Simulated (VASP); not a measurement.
All values below come from SCAN meta-GGA, VASP's PBE PAW potentials (set 64) (plane waves; VASP 6.6.1).

VASP input:

POSCAR:
```
PbTe
1
    0.0000000000     3.2789299720     3.2789299720
    3.2789299720     0.0000000000     3.2789299720
    3.2789299720     3.2789299720     0.0000000000
Te Pb
1 1
Direct
  0.5000000000   0.5000000000   0.5000000000
  0.0000000000   0.0000000000   1.0000000000
```

### INCAR
```
! general
SYSTEM  = PbTe
PREC    = Accurate
ENCUT   = 520
LREAL   = .FALSE.
LASPH   = .TRUE.

! electronic loop
EDIFF   = 1E-7
NELM    = 100
ALGO    = Normal
LMAXMIX = 4
LMIXTAU = .TRUE.

! smearing
ISMEAR  = 0
SIGMA   = 0.05

! functional
METAGGA = SCAN

! ions
ISIF    = 2

! output
LWAVE   = .FALSE.
LCHARG  = .FALSE.
```

File KPOINTS:
```
Automatic mesh
0
Gamma
7 7 7
0 0 0
```

POTCAR, in this order: Te Pb_d (PBE.64 set). Program: vasp_std.

The run wrote:

OSZICAR:
```
       N       E                     dE             d eps       ncg     rms          rms(c)
DAV:   1     0.481520819193E+02    0.48152E+02   -0.94652E+03   566   0.140E+03
DAV:   2    -0.106499988265E+03   -0.15465E+03   -0.15158E+03   596   0.341E+02
DAV:   3    -0.117772792913E+03   -0.11273E+02   -0.11004E+02   716   0.974E+01
DAV:   4    -0.118082493745E+03   -0.30970E+00   -0.30956E+00   684   0.199E+01
DAV:   5    -0.118091102274E+03   -0.86085E-02   -0.86085E-02   764   0.296E+00    0.318E+00
DAV:   6    -0.113840940678E+03    0.42502E+01   -0.27557E+00   692   0.343E+01    0.244E+00
DAV:   7    -0.113625858678E+03    0.21508E+00   -0.91809E-01   560   0.134E+01    0.114E+00
DAV:   8    -0.113739331758E+03   -0.11347E+00   -0.54790E-01   560   0.609E+00    0.656E-01
DAV:   9    -0.113726883993E+03    0.12448E-01   -0.39981E-02   638   0.228E+00    0.387E-01
DAV:  10    -0.113714883294E+03    0.12001E-01   -0.66916E-01   566   0.636E+00    0.820E-01
DAV:  11    -0.113738564983E+03   -0.23682E-01   -0.18551E-01   560   0.308E+00    0.202E-01
DAV:  12    -0.113744895797E+03   -0.63308E-02   -0.21978E-02   578   0.134E+00    0.761E-02
DAV:  13    -0.113745033123E+03   -0.13733E-03   -0.95744E-04   722   0.242E-01    0.144E-01
DAV:  14    -0.113744639006E+03    0.39412E-03   -0.27629E-04   566   0.184E-01    0.115E-01
DAV:  15    -0.113744980602E+03   -0.34160E-03   -0.82169E-04   560   0.300E-01    0.393E-01
DAV:  16    -0.113745452756E+03   -0.47215E-03   -0.39564E-03   560   0.764E-01    0.631E-01
DAV:  17    -0.113745645994E+03   -0.19324E-03   -0.11991E-03   560   0.334E-01    0.288E-01
DAV:  18    -0.113745645743E+03    0.25066E-06   -0.35415E-04   560   0.196E-01    0.145E-01
DAV:  19    -0.113745680567E+03   -0.34824E-04   -0.78307E-05   572   0.107E-01    0.835E-02
DAV:  20    -0.113745735136E+03   -0.54569E-04   -0.11819E-04   560   0.123E-01    0.422E-02
DAV:  21    -0.113745709233E+03    0.25902E-04   -0.23506E-05   560   0.591E-02    0.466E-02
DAV:  22    -0.113745715089E+03   -0.58560E-05   -0.14642E-06   716   0.130E-02    0.301E-02
DAV:  23    -0.113745720594E+03   -0.55045E-05   -0.10778E-06   560   0.116E-02    0.186E-02
DAV:  24    -0.113745729291E+03   -0.86967E-05   -0.28926E-06   560   0.191E-02    0.582E-03
DAV:  25    -0.113745730773E+03   -0.14829E-05   -0.38949E-07   572   0.504E-03    0.124E-03
DAV:  26    -0.113745731256E+03   -0.48224E-06   -0.36113E-08   334   0.241E-03    0.317E-04
DAV:  27    -0.113745731980E+03   -0.72383E-06   -0.55371E-08   292   0.246E-03    0.240E-04
DAV:  28    -0.113745732141E+03   -0.16135E-06   -0.15115E-08   280   0.184E-03    0.576E-04
DAV:  29    -0.113745732127E+03    0.13641E-07   -0.27327E-09   280   0.855E-04
   1 F= -.11374573E+03 E0= -.11374573E+03  d E =-.973928E-13
```

**OUTCAR**
```
------------------------ aborting loop because EDIFF is reached ----------------------------------------
  FORCE on cell =-STRESS in cart. coord.  units (eV):
  Direction    XX          YY          ZZ          XY          YZ          ZX
  --------------------------------------------------------------------------------------
  Total       -0.5053424     -0.5053424     -0.5053424      0.0000000      0.0000000      0.0000000
  in kB      -11.4833853    -11.4833853    -11.4833853      0.0000000      0.0000000      0.0000000
  external PRESSURE =     -11.4833853 kB  Pullay stress =       0.0000000 kB
  volume of cell :       70.51
      direct lattice vectors                 reciprocal lattice vectors
     0.000000000  3.278929972  3.278929972    -0.152488771  0.152488771  0.152488771
     3.278929972  0.000000000  3.278929972     0.152488771 -0.152488771  0.152488771
     3.278929972  3.278929972  0.000000000     0.152488771  0.152488771 -0.152488771
  FREE ENERGIE OF THE ION-ELECTRON SYSTEM (eV)
  ---------------------------------------------------
  free  energy   TOTEN  =      -113.7457321273 eV

  energy  without entropy=     -113.7457321273  energy(sigma->0) =     -113.74573213
```
(Selected blocks of OUTCAR.)

### OUTCAR
```
 val. band max:        4.7693184938   @ k =   0.4286   0.0000   0.0000

 cond. band min:       5.9669717973   @ k =   0.4286   0.0000   0.0000


 Fermi energy:         5.0071926079

 k-point     1 :       0.0000    0.0000    0.0000
  band No.  band energies     occupation
      1     -12.2276      2.00000
      2     -12.2276      2.00000
      3     -12.1974      2.00000
      4     -12.1973      2.00000
      5     -12.1973      2.00000
      6      -7.3306      2.00000
      7      -1.1244      2.00000
      8       3.5452      2.00000
      9       3.5452      2.00000
     10       3.5453      2.00000
     11       8.9378      0.00000
     12       8.9378      0.00000
     13       8.9381      0.00000
     14      11.2473      0.00000

 k-point     2 :       0.1429    0.0000    0.0000
  band No.  band energies     occupation
      1     -12.2296      2.00000
      2     -12.2296      2.00000
      3     -12.1968      2.00000
      4     -12.1951      2.00000
      5     -12.1950      2.00000
      6      -7.1577      2.00000
      7      -1.6401      2.00000
      8       3.6061      2.00000
      9       3.6062      2.00000
     10       3.8315      2.00000
     11       8.0959      0.00000
     12       8.2521      0.00000
     13       8.2523      0.00000
     14      11.0476      0.00000

 k-point     3 :       0.2857    0.0000    0.0000
  band No.  band energies     occupation
      1     -12.2349      2.00000
      2     -12.2348      2.00000
      3     -12.1958      2.00000
      4     -12.1894      2.00000
      5     -12.1893      2.00000
      6      -6.6690      2.00000
      7      -2.7531      2.00000
      8       3.7882      2.00000
      9       3.7882      2.00000
     10       4.3408      2.00000
     11       6.8478      0.00000
     12       7.1191      0.00000
     13       7.1193      0.00000
     14      11.5490      0.00000

 k-point     4 :       0.4286    0.0000    0.0000
  band No.  band energies     occupation
...
```

Unless said otherwise, spin-orbit coupling is left out, though it shifts the bands of the heavy elements here.

The compound is PbTe in the rock salt structure. Its band edges lie at L (0.5 0 0), which the Γ-centred 7×7×7 mesh misses, so the band edges printed above are those of the nearest mesh point and give too wide a gap for this functional. This cell is one point of a volume scan, at 1.03 of the reference volume.
